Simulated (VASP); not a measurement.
Here is the system:

```yaml
crystal:
  lattice:
    - [3.74986, 0.00000, 0.00000]
    - [0.00000, 3.74986, 0.00000]
    - [0.00000, 0.00000, 3.74986]
  atoms:
    - { symbol: Cu, position: [0.00000, 0.00000, 0.50000] }
    - { symbol: Cu, position: [0.50000, 0.00000, 0.00000] }
    - { symbol: Cu, position: [0.00000, 0.50000, 0.00000] }
    - { symbol: N, position: [0.00000, 0.00000, 0.00000] }
```

All values below come from PBE GGA, VASP's PBE PAW potentials (set 64) (plane waves; VASP). Run with 400 eV cut-off, 6×6×6 Γ-centred mesh, Fermi-Dirac smearing of 0.14 eV, potentials Cu N.

At this cut-off the stress carries a Pulay error, which pulls relaxed volumes low.

Give the stress tensor in GPa (positive for a compressed cell).

```
6.74  0.00  0.00
0.00  6.74  0.00
0.00  0.00  6.74
```
The pressure is its mean diagonal, 6.74 GPa.

The structure comes from a computed database's Cu3N entry; how it stands against other phases isn't given here. The cell was not relaxed at this level.
